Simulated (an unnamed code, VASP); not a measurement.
**Cross-check of Al9Ga19N28 (GaN/AlGaN (0001) stack, 6 of 24 barrier cations Ga) between VASP and the unnamed code**

Aim: how closely do two programs agree when they are given the same cell, functional and k mesh? The structure shown is the start of the unnamed-code relaxation below; VASP solves that cell, so the two are compared at the walk's first step.

Calculated with the unnamed code; plane waves, with VASP 6.6.1 beside it; PBE.

## (1) Set-up

The cell holds 112 atoms: 38 Ga, 56 N and 18 Al. Cell: a = 6.440 Å, b = 6.440 Å, c = 35.960 Å, α = 90.0°, β = 90.0°, γ = 120.0°. It derives from GaN (wurtzite GaN). Wurtzite (0001) bilayers, 2 x 2 surface cells at the lattice constant of GaN (3.22 A): 8 of GaN and 6 of AlN with 6 of 24 Al given to Ga at random, periodic; (so at first; earlier steps may have moved the atoms), displaced by a Gaussian of 0.015 A. Lattice constants are starting values near those of PBE. The structure's axis is c.

## (2) the unnamed code: relaxation, PBE

The unnamed code runs on its default PAW (the set named soft_2) files.

The two programs are compared at the cell with which this relaxation starts, whose forces are those of its first step.

Input file input.yaml:

```yaml
crystal:
  lattice:
    - [6.44, 0.0, 0.0]
    - [-3.22, 5.5772, 0.0]
    - [0.0, 0.0, 35.96]
  atoms:
    - { symbol: Ga, position: [0.16963, 0.33169, 0.01758] }
    - { symbol: "N", position: [0.16533, 0.33566, 0.0719] }
    - { symbol: Ga, position: [0.00304, 0.99795, 0.09079] }
    - { symbol: "N", position: [0.00139, 0.00393, 0.14486] }
    - { symbol: Ga, position: [0.1654, 0.3323, 0.16399] }
    - { symbol: "N", position: [0.16387, 0.33287, 0.21821] }
    - { symbol: Ga, position: [0.00088, 0.00157, 0.23591] }
    - { symbol: "N", position: [0.00388, 0.00242, 0.29164] }
    - { symbol: Ga, position: [0.16785, 0.33149, 0.30918] }
    - { symbol: "N", position: [0.16413, 0.33261, 0.36451] }
    - { symbol: Ga, position: [0.99786, 0.99893, 0.3818] }
    - { symbol: "N", position: [0.99713, 0.99819, 0.43715] }
    - { symbol: Ga, position: [0.16438, 0.33396, 0.45564] }
    - { symbol: "N", position: [0.16814, 0.33282, 0.50964] }
    - { symbol: Ga, position: [0.00054, 0.00455, 0.52783] }
    - { symbol: "N", position: [0.99877, 0.00051, 0.58375] }
    - { symbol: Al, position: [0.16778, 0.33499, 0.59912] }
    - { symbol: "N", position: [0.16431, 0.33026, 0.65225] }
    - { symbol: Al, position: [0.0003, 0.00158, 0.66887] }
    - { symbol: "N", position: [0.00255, 0.00077, 0.72228] }
    - { symbol: Ga, position: [0.16659, 0.3367, 0.73826] }
    - { symbol: "N", position: [0.16663, 0.33465, 0.7914] }
    - { symbol: Ga, position: [0.00468, 0.00409, 0.80848] }
    - { symbol: "N", position: [0.99481, 0.99612, 0.86075] }
    - { symbol: Al, position: [0.16822, 0.33569, 0.87722] }
    - { symbol: "N", position: [0.16154, 0.33251, 0.93082] }
    - { symbol: Al, position: [0.00156, 0.00205, 0.94651] }
    - { symbol: "N", position: [0.99978, 0.0005, 0.00017] }
    - { symbol: Ga, position: [0.16729, 0.83365, 0.01752] }
    - { symbol: "N", position: [0.16771, 0.83366, 0.07333] }
    - { symbol: Ga, position: [0.00304, 0.5005, 0.0905] }
    - { symbol: "N", position: [0.99908, 0.50114, 0.14575] }
    - { symbol: Ga, position: [0.16592, 0.83345, 0.16326] }
    - { symbol: "N", position: [0.16769, 0.83213, 0.21909] }
    - { symbol: Ga, position: [0.00174, 0.5016, 0.23592] }
    - { symbol: "N", position: [0.00139, 0.50199, 0.29104] }
    - { symbol: Ga, position: [0.16609, 0.83342, 0.30866] }
    - { symbol: "N", position: [0.16854, 0.83561, 0.36394] }
    - { symbol: Ga, position: [0.99905, 0.49647, 0.38208] }
    - { symbol: "N", position: [0.99774, 0.50302, 0.43732] }
    - { symbol: Ga, position: [0.16557, 0.83125, 0.45548] }
    - { symbol: "N", position: [0.16875, 0.82834, 0.51053] }
    - { symbol: Ga, position: [0.00425, 0.50091, 0.52731] }
    - { symbol: "N", position: [0.00177, 0.49951, 0.58262] }
    - { symbol: Al, position: [0.16454, 0.83481, 0.59933] }
    - { symbol: "N", position: [0.16591, 0.83473, 0.65191] }
    - { symbol: Al, position: [0.00193, 0.50013, 0.66844] }
    - { symbol: "N", position: [0.00093, 0.50234, 0.72223] }
    - { symbol: Al, position: [0.16809, 0.8337, 0.73807] }
    - { symbol: "N", position: [0.16842, 0.83396, 0.79172] }
    - { symbol: Ga, position: [0.996, 0.49345, 0.808] }
    - { symbol: "N", position: [0.00569, 0.50119, 0.86091] }
    - { symbol: Al, position: [0.16619, 0.83301, 0.87709] }
    - { symbol: "N", position: [0.16336, 0.83194, 0.93006] }
    - { symbol: Al, position: [0.00018, 0.4992, 0.94681] }
    - { symbol: "N", position: [0.00092, 0.50265, 9.0e-05] }
    - { symbol: Ga, position: [0.66922, 0.32823, 0.01753] }
    - { symbol: "N", position: [0.67217, 0.34013, 0.07276] }
    - { symbol: Ga, position: [0.4998, 0.99939, 0.09121] }
    - { symbol: "N", position: [0.50025, 0.00183, 0.14558] }
    - { symbol: Ga, position: [0.66412, 0.33418, 0.16372] }
    - { symbol: "N", position: [0.66953, 0.33304, 0.21832] }
    - { symbol: Ga, position: [0.50163, 0.00065, 0.23649] }
    - { symbol: "N", position: [0.50139, 0.00312, 0.29159] }
    - { symbol: Ga, position: [0.6726, 0.33632, 0.30951] }
    - { symbol: "N", position: [0.66369, 0.33495, 0.36447] }
    - { symbol: Ga, position: [0.50329, 0.00281, 0.38192] }
    - { symbol: "N", position: [0.50116, 0.99849, 0.43797] }
    - { symbol: Ga, position: [0.6612, 0.3286, 0.45426] }
    - { symbol: "N", position: [0.66309, 0.33032, 0.51083] }
    - { symbol: Ga, position: [0.49743, 0.99639, 0.52827] }
    - { symbol: "N", position: [0.49697, 0.99667, 0.58324] }
    - { symbol: Al, position: [0.66753, 0.33216, 0.59959] }
    - { symbol: "N", position: [0.66914, 0.33768, 0.6526] }
    - { symbol: Al, position: [0.50378, 0.00029, 0.66801] }
    - { symbol: "N", position: [0.50497, 0.99853, 0.72183] }
    - { symbol: Al, position: [0.66476, 0.33279, 0.73814] }
    - { symbol: "N", position: [0.66803, 0.33511, 0.79218] }
    - { symbol: Al, position: [0.49806, 0.99668, 0.80707] }
    - { symbol: "N", position: [0.4962, 0.9955, 0.8613] }
    - { symbol: Ga, position: [0.66509, 0.3325, 0.87708] }
    - { symbol: "N", position: [0.66226, 0.33102, 0.93076] }
    - { symbol: Ga, position: [0.50084, 0.99881, 0.94736] }
    - { symbol: "N", position: [0.49649, 0.99907, 0.9999] }
    - { symbol: Ga, position: [0.66277, 0.83854, 0.01795] }
    - { symbol: "N", position: [0.66699, 0.83885, 0.0731] }
    - { symbol: Ga, position: [0.50018, 0.49837, 0.0907] }
    - { symbol: "N", position: [0.49752, 0.50214, 0.14556] }
    - { symbol: Ga, position: [0.6686, 0.83657, 0.16363] }
    - { symbol: "N", position: [0.66765, 0.83408, 0.21827] }
    - { symbol: Ga, position: [0.50402, 0.50415, 0.23669] }
    - { symbol: "N", position: [0.50088, 0.49764, 0.29107] }
    - { symbol: Ga, position: [0.66497, 0.83665, 0.30913] }
    - { symbol: "N", position: [0.66888, 0.83123, 0.36411] }
    - { symbol: Ga, position: [0.50146, 0.50248, 0.38212] }
    - { symbol: "N", position: [0.50051, 0.50004, 0.43723] }
    - { symbol: Ga, position: [0.66418, 0.83355, 0.45487] }
    - { symbol: "N", position: [0.6672, 0.83466, 0.50973] }
    - { symbol: Ga, position: [0.4994, 0.4992, 0.52798] }
    - { symbol: "N", position: [0.50054, 0.49743, 0.58311] }
    - { symbol: Al, position: [0.6695, 0.82938, 0.59865] }
    - { symbol: "N", position: [0.66424, 0.83258, 0.65307] }
    - { symbol: Al, position: [0.4991, 0.49813, 0.66878] }
    - { symbol: "N", position: [0.50011, 0.50302, 0.72204] }
    - { symbol: Ga, position: [0.66901, 0.83155, 0.73931] }
    - { symbol: "N", position: [0.66947, 0.83509, 0.79141] }
    - { symbol: Al, position: [0.49714, 0.49767, 0.80751] }
    - { symbol: "N", position: [0.49852, 0.50076, 0.86061] }
    - { symbol: Al, position: [0.6694, 0.8359, 0.87679] }
    - { symbol: "N", position: [0.66912, 0.83269, 0.93096] }
    - { symbol: Al, position: [0.50253, 0.50302, 0.94619] }
    - { symbol: "N", position: [0.5017, 0.5039, 0.99974] }
kpoints:
  mp_grid: { grid: [3, 3, 1] }
hamiltonian:
  xc: pbe
scf:
  occupations: { method: fermi_dirac, width: 0.025 }
output:
  forces: true
relax:
  f_tol: 0.04
  max_steps: 150
  cell: { fix: [a, b, alpha, beta, gamma] }
```

Run with:

```
$ dft run input.yaml --threads 5 --pin off --max-ram 76800MiB --backend cuda --events-out ev --progress --plain --runs-dir out
```

Numbers of over 12 decimals in the logs are rounded to 6 here.

The program printed:

```text
Engine: dft, x86_64-unknown-linux-gnu
Pseudopotentials: kind: paw
Pseudopotential: Ga, paw, valence charge 13, recommended cutoff 420 eV (normal), Ga.paw
Pseudopotential: N, paw, valence charge 5, recommended cutoff 420 eV (normal), N.paw
Pseudopotential: Al, paw, valence charge 3, recommended cutoff 420 eV (normal), Al.paw
Functional definition: PBE
  parameter kappa = 0.804
  parameter beta = 0.066725
  exchange = pbe_x(kappa = kappa, mu = beta*pi^2/3)
  correlation = pbe_c(beta = beta)
device memory: the entry about to start is reckoned to put 26.6 GiB on a device that reports 43.9 GiB free
GPU FFT provider: cuFFT
GPU libraries: cuBLAS 13.8.2, cuFFT 12.4.0, cuSOLVER 12.3.4
Crystal: 112 atoms, lattice volume = 1291.581 Å³
Basis set: ecut = 420 eV, 25309 PW (Γ), exchange–correlation on 90×90×486 points (8 copies of the dense FFT grid, shifted against one another)
Bands: 526, of which v1, the nominal top of the filled ones, is band 414 counted from 1 (413 counted from 0)
Symmetry: 1 space group operations
Space group: P1 (ITA 1), of the structure as read, at distance tolerance 1.1e-4 Å
k-points: 5 of 9 (time reversal used)
Non-local potential: Ga, projectors of the file, l = 0: 2, l = 1: 2, l = 2: 3, l = 3: 1
Non-local potential: N, projectors of the file, l = 0: 2, l = 1: 2, l = 2: 1
Non-local potential: Al, projectors of the file, l = 0: 2, l = 1: 2, l = 2: 1
PAW form: soft (Blöchl's): semilocal exchange-correlation on the pseudo side does not see the compensation charge
PAW one-centre angular grid: Ga, 590 points (default); XC on 64 Gauss nodes
PAW one-centre angular grid: N, 110 points (default); XC on 64 Gauss nodes
PAW one-centre angular grid: Al, 110 points (default); XC on 64 Gauss nodes
Initial density: superposition of atomic densities (neutral atoms: chi_scale 0, normalization atom), corrected by the library's trained network
Initial wavefunctions: pseudopotential atomic-orbital guess
GPU buffer pool allocated for 492075 grid points (all kernels)
GPU transforms: local potential and band sums: pruned to the plane-wave sphere, on 45×45×243
Functional: x = pbe(κ = 0.804, μ = 0.219515), c = pbe(β = 0.066725)
SCF iter   1: F=—  HF=-175015.326451 eV  |F-HF|=—  |Δ(HF+E_count)|=         —  Δρ=1.14e-3  dr2=4.29e-2  ethr=1.77e-3  ⟨swp⟩=6.0  Hψ=10130  notcnv=0  defer=53
preconditioner: auto → Resta (q_TF=auto, 2.533 Å⁻¹)  ε∞=4.5  [insulator: Δε(μ)=1.766 eV  Ē_g=15.817 eV  σ=0.025 eV  W_gap=1.00  n_scr=370 (ndim 8)  ℏωp=29.7 eV  f_vac=0.001  D(μ)=0.00/eV (n_scr^D=0)  ε∞_Penn≈4.5]
SCF iter   2: F=—  HF=-175015.331437 eV  |F-HF|=—  |Δ(HF+E_count)|=   4.99e-3  Δρ=6.74e-4  dr2=2.24e-2  ethr=5.18e-6  ⟨swp⟩=2.0  Hψ=4272  notcnv=0  defer=420
SCF iter   3: F=—  HF=-175015.332855 eV  |F-HF|=—  |Δ(HF+E_count)|=   1.42e-3  Δρ=3.38e-4  dr2=6.12e-3  ethr=2.71e-6  ⟨swp⟩=2.0  Hψ=3585  notcnv=0  defer=420
SCF iter   4: F=—  HF=-175015.330569 eV  |F-HF|=—  |Δ(HF+E_count)|=   2.29e-3  Δρ=1.39e-4  dr2=3.11e-3  ethr=7.39e-7  ⟨swp⟩=2.0  Hψ=4023  notcnv=0  defer=420
SCF iter   5: F=—  HF=-175015.330426 eV  |F-HF|=—  |Δ(HF+E_count)|=   1.42e-4  Δρ=7.87e-5  dr2=9.56e-4  ethr=3.76e-7  ⟨swp⟩=2.0  Hψ=2514  notcnv=0  defer=420
SCF iter   6: F=—  HF=-175015.330061 eV  |F-HF|=—  |Δ(HF+E_count)|=   3.65e-4  Δρ=3.86e-5  dr2=2.20e-4  ethr=1.15e-7  ⟨swp⟩=2.0  Hψ=2573  notcnv=0  defer=420
SCF iter   7: F=—  HF=-175015.330018 eV  |F-HF|=—  |Δ(HF+E_count)|=   4.29e-5  Δρ=2.23e-5  dr2=1.29e-5  ethr=2.66e-8  ⟨swp⟩=2.0  Hψ=2911  notcnv=0  defer=420
SCF iter   8: F=—  HF=-175015.331864 eV  |F-HF|=—  |Δ(HF+E_count)|=   1.85e-3  Δρ=1.63e-5  dr2=2.87e-6  ethr=1.55e-9  ⟨swp⟩=2.0  Hψ=4698  notcnv=0  defer=519
SCF iter   9: F=—  HF=-175015.331862 eV  |F-HF|=—  |Δ(HF+E_count)|=   1.98e-6  Δρ=5.31e-6  dr2=3.80e-7  ethr=3.47e-10  ⟨swp⟩=2.0  Hψ=4177  notcnv=0  defer=519
SCF iter  10: F=-175015.331862 eV  HF=-175015.331862 eV  |F-HF|=3.72e-8  |Δ(HF+E_count)|=   7.65e-8  Δρ=1.38e-6  dr2=4.65e-8  ethr=1.21e-11  ⟨swp⟩=4.0  Hψ=6969  notcnv=0
SCF 1 converged in 10 iterations: F = -175015.331862 eV  dr2 = 4.65e-8
  greatest PAW one-centre occupation: 0.995 electrons in one spin orbital (limit 2), on the Ga atom at site 104 (counted from 0), in its partial waves of l = 2
relax step   1: F+E_penalty+E_count = -175015.33186232 eV  Δ(F+E_penalty+E_count) = +0.000e0 eV  max|allowed force component| = 1.535e0 eV/Å  Δτ_max = 0.0000 Å  P = -1.867 GPa  Ω = 1291.581 Å³  fix = [a, b, alpha, beta, gamma]  reactions: a -3.601, b -3.370 GPa; alpha -0.054, beta +0.058, gamma +2.149 GPa/rad  (10 SCF iters, dr2 threshold 1.00e-7 eV, accepted)
device memory: the entry about to start is reckoned to put 25.6 GiB (of the 26.6 GiB reckoned in all, the device holds 1.0 GiB already) on a device that reports 42.9 GiB free
GPU FFT provider: cuFFT
GPU libraries: cuBLAS 13.8.2, cuFFT 12.4.0, cuSOLVER 12.3.4
Crystal: 112 atoms, lattice volume = 1294.374 Å³
[...]
- { symbol: Ga, position: [0.000196078, 0.00033637, 0.236821] }
    - { symbol: N, position: [0.000178676, 0.000311315, 0.291783] }
    - { symbol: Ga, position: [0.166846, 0.333660, 0.309466] }
    - { symbol: N, position: [0.166834, 0.333613, 0.364430] }
    - { symbol: Ga, position: [1.000169, 1.000279, 0.382119] }
    - { symbol: N, position: [1.000159, 1.000263, 0.437084] }
    - { symbol: Ga, position: [0.166840, 0.333562, 0.454766] }
    - { symbol: N, position: [0.166859, 0.333525, 0.509734] }
    - { symbol: Ga, position: [0.000183972, 0.000268467, 0.527531] }
    - { symbol: N, position: [1.000175, 0.000254051, 0.582661] }
    - { symbol: Al, position: [0.166644, 0.333691, 0.598273] }
    - { symbol: N, position: [0.166502, 0.333790, 0.651245] }
    - { symbol: Al, position: [9.663987903239324e-5, -0.000268461, 0.666849] }
    - { symbol: N, position: [0.00333734, -0.00397024, 0.719654] }
    - { symbol: Ga, position: [0.167400, 0.333437, 0.736659] }
    - { symbol: N, position: [0.174342, 0.336804, 0.791163] }
    - { symbol: Ga, position: [0.00125719, -0.000280163, 0.807889] }
    - { symbol: N, position: [1.000870, 1.000354, 0.862798] }
    - { symbol: Al, position: [0.168197, 0.334100, 0.878006] }
    - { symbol: N, position: [0.167550, 0.333881, 0.931254] }
    - { symbol: Al, position: [0.000129199, 0.000129084, 0.947137] }
    - { symbol: N, position: [1.000117, 0.000230713, 0.000364233] }
    - { symbol: Ga, position: [0.165227, 0.832920, 0.018990] }
    - { symbol: N, position: [0.166234, 0.833425, 0.073889] }
    - { symbol: Ga, position: [0.000281794, 0.500196, 0.091556] }
    - { symbol: N, position: [1.000291, 0.500318, 0.146501] }
    - { symbol: Ga, position: [0.167022, 0.833747, 0.164161] }
    - { symbol: N, position: [0.166918, 0.833714, 0.219125] }
    - { symbol: Ga, position: [0.000189945, 0.500395, 0.236825] }
    - { symbol: N, position: [0.000173513, 0.500339, 0.291784] }
    - { symbol: Ga, position: [0.166858, 0.833662, 0.309472] }
    - { symbol: N, position: [0.166840, 0.833611, 0.364436] }
    - { symbol: Ga, position: [1.000172, 0.500277, 0.382123] }
    - { symbol: N, position: [1.000176, 0.500249, 0.437092] }
    - { symbol: Ga, position: [0.166809, 0.833606, 0.454761] }
    - { symbol: N, position: [0.166796, 0.833607, 0.509727] }
    - { symbol: Ga, position: [0.000220066, 0.500242, 0.527470] }
    - { symbol: N, position: [0.000222239, 0.500212, 0.582537] }
    - { symbol: Al, position: [0.166916, 0.833358, 0.598173] }
    - { symbol: N, position: [0.166972, 0.833224, 0.651074] }
    - { symbol: Al, position: [-0.000542796, 0.500355, 0.667164] }
    - { symbol: N, position: [-0.0041327, 0.503615, 0.720271] }
    - { symbol: Al, position: [0.167510, 0.833771, 0.736574] }
    - { symbol: N, position: [0.174559, 0.837578, 0.789631] }
    - { symbol: Ga, position: [1.000562, 0.501132, 0.807377] }
    - { symbol: N, position: [0.00789527, 0.504040, 0.862080] }
    - { symbol: Al, position: [0.167620, 0.833830, 0.877955] }
    - { symbol: N, position: [0.160101, 0.829873, 0.930869] }
    - { symbol: Al, position: [0.00161508, 0.500655, 0.947524] }
[...]
- { symbol: Ga, position: [0.667780, 0.335196, 0.018894] }
[...]
- { symbol: Ga, position: [0.500252, 1.000389, 0.091378] }
[...]
- { symbol: Ga, position: [0.666851, 0.333617, 0.164157] }
[...]
- { symbol: Ga, position: [0.500223, 0.000386198, 0.236825] }
[...]
- { symbol: Ga, position: [0.666854, 0.333655, 0.309477] }
[...]
- { symbol: Ga, position: [0.500171, 0.000266088, 0.382124] }
[...]
- { symbol: Ga, position: [0.666818, 0.333610, 0.454763] }
[...]
- { symbol: Ga, position: [0.500148, 1.000206, 0.527469] }
[...]
- { symbol: Al, position: [0.666998, 0.333423, 0.598116] }
[...]
- { symbol: Al, position: [0.500090, 0.000707516, 0.667053] }
[...]
- { symbol: Al, position: [0.666290, 0.332973, 0.736943] }
[...]
- { symbol: Al, position: [0.499592, 1.000283, 0.807382] }
[...]
- { symbol: Ga, position: [0.500073, 0.500153, 0.091569] }
[...]
- { symbol: Ga, position: [0.666806, 0.833751, 0.164163] }
[...]
- { symbol: Ga, position: [0.500262, 0.500396, 0.236829] }
[...]
- { symbol: Ga, position: [0.666860, 0.833664, 0.309474] }
[...]
- { symbol: Ga, position: [0.500157, 0.500273, 0.382119] }
[...]
- { symbol: Ga, position: [0.666855, 0.833571, 0.454769] }
    - { symbol: N, position: [0.666881, 0.833541, 0.509743] }
    - { symbol: Ga, position: [0.500114, 0.500233, 0.527523] }
    - { symbol: N, position: [0.500071, 0.500194, 0.582647] }
    - { symbol: Al, position: [0.666678, 0.833678, 0.598220] }
    - { symbol: N, position: [0.666524, 0.833780, 0.651146] }
    - { symbol: Al, position: [0.500736, 0.500031, 0.666794] }
    - { symbol: N, position: [0.504602, 0.496628, 0.719544] }
    - { symbol: Ga, position: [0.666466, 0.833234, 0.736991] }
    - { symbol: N, position: [0.659966, 0.829950, 0.791839] }
    - { symbol: Al, position: [0.500805, 0.499831, 0.807587] }
    - { symbol: N, position: [0.496346, 0.503437, 0.860642] }
    - { symbol: Al, position: [0.666032, 0.832662, 0.877493] }
    - { symbol: N, position: [0.669983, 0.829335, 0.930581] }
    - { symbol: Al, position: [0.499617, 0.500826, 0.947625] }
    - { symbol: N, position: [0.500016, 0.500628, 1.000668] }
```

Run time: 22 s. Hardware: 1 × NVIDIA H100 80GB HBM3 with 5 threads of AMD EPYC 7R13 (Zen 3), shared host; peak memory 1.4 GiB.

In the SCF lines HF is the Harris–Foulkes energy and dr2 the Hartree energy of the density residual, in eV; the loop may stop once dr2 is under the threshold and the program's other checks hold. Hψ counts applications of the Hamiltonian.

[end of part 1 of 2]

[Lines on the potential files, build, host, timing and source positions are cut from VASP's logs without a mark.]

[Logs are printed without paths, hosts, clocks, repeated set-up lines and the standing remarks that a program may print on its own settings, such as how far it seeks lower states.]

[Hosts, paths, dates, database ids (printed as entryN), source tags and the programs' standing remarks are cut or masked in the printed files.]

[VASP runs that did not converge can be left out without a line of their own.]
